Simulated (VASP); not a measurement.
These are LDA (Ceperley-Alder, Perdew-Zunger), VASP's LDA PAW potentials (set 64) (plane waves; VASP) values and carry that method's errors.

VASP input:

File KPOINTS:
```
Automatic mesh
0
Gamma
5 5 5
0 0 0
```

**INCAR**
```
# general
SYSTEM  = Mg2Ge
PREC    = Accurate
ENCUT   = 300
LREAL   = .FALSE.
LASPH   = .TRUE.

# electronic loop
EDIFF   = 1E-6
NELM    = 100
ALGO    = Normal
LMAXMIX = 4

# smearing
ISMEAR  = -1
SIGMA   = 0.05

# ions
ISIF    = 2

# output
LWAVE   = .FALSE.
LCHARG  = .FALSE.
```

File POSCAR:
```
Mg2Ge
4.5184120
  0.0000000000   0.7071068331   0.7071068331
  0.7071068331   0.0000000000   0.7071068331
  0.7071068331   0.7071068331   0.0000000000
Mg Ge
2 1
Direct
  0.2500000000   0.2500000000   0.2500000000
  0.7500000000   0.7500000000   0.7500000000
  0.0000000000   0.0000000000   0.0000000000
```

POTCAR, in this order: Mg Ge_d (LDA.64 set). Program: vasp_std.

The run wrote:

**OSZICAR**
```
       N       E                     dE             d eps       ncg     rms          rms(c)
DAV:   1     0.635066463578E+02    0.63507E+02   -0.72303E+03   265   0.165E+03
DAV:   2    -0.239007133701E+01   -0.65897E+02   -0.64227E+02   260   0.297E+02
DAV:   3    -0.102139997165E+02   -0.78239E+01   -0.77949E+01   335   0.837E+01
DAV:   4    -0.103902997048E+02   -0.17630E+00   -0.17625E+00   300   0.133E+01
DAV:   5    -0.103934752898E+02   -0.31756E-02   -0.31755E-02   335   0.188E+00    0.341E+00
DAV:   6    -0.989611076934E+01    0.49736E+00   -0.70459E-01   310   0.440E+00    0.173E+00
DAV:   7    -0.979306255078E+01    0.10305E+00   -0.31242E-01   315   0.364E+00    0.545E-01
DAV:   8    -0.979003559466E+01    0.30270E-02   -0.18897E-02   305   0.218E+00    0.115E-01
DAV:   9    -0.978966044994E+01    0.37514E-03   -0.15956E-03   340   0.715E-01    0.256E-02
DAV:  10    -0.978964900510E+01    0.11445E-04   -0.98136E-05   295   0.671E-02    0.792E-03
DAV:  11    -0.978965024057E+01   -0.12355E-05   -0.74217E-06   315   0.298E-02    0.367E-03
DAV:  12    -0.978964971795E+01    0.52262E-06   -0.19626E-06   240   0.150E-02
   1 F= -.97896497E+01 E0= -.97892646E+01  d E =-.770323E-03
```

File OUTCAR:
```
------------------------ aborting loop because EDIFF is reached ----------------------------------------
  FORCE on cell =-STRESS in cart. coord.  units (eV):
  Direction    XX          YY          ZZ          XY          YZ          ZX
  --------------------------------------------------------------------------------------
  Total       -1.4421387     -1.4421387     -1.4421387      0.0000000     -0.0000000      0.0000000
  in kB      -35.4221591    -35.4221591    -35.4221591      0.0000000     -0.0000000      0.0000000
  external PRESSURE =     -35.4221591 kB  Pullay stress =       0.0000000 kB
  volume of cell :       65.23
      direct lattice vectors                 reciprocal lattice vectors
     0.000000000  3.195000000  3.195000000    -0.156494523  0.156494523  0.156494523
     3.195000000  0.000000000  3.195000000     0.156494523 -0.156494523  0.156494523
     3.195000000  3.195000000  0.000000000     0.156494523  0.156494523 -0.156494523
  FREE ENERGIE OF THE ION-ELECTRON SYSTEM (eV)
  ---------------------------------------------------
  free  energy   TOTEN  =        -9.7896497180 eV

  energy  without entropy=       -9.7888793947  energy(sigma->0) =       -9.78926456
```
(Selected blocks of OUTCAR.)

At this cut-off the stress carries a Pulay error, which pulls relaxed volumes low.

The structure is a typed Mg2Ge crystal. The cell was not relaxed at this level.
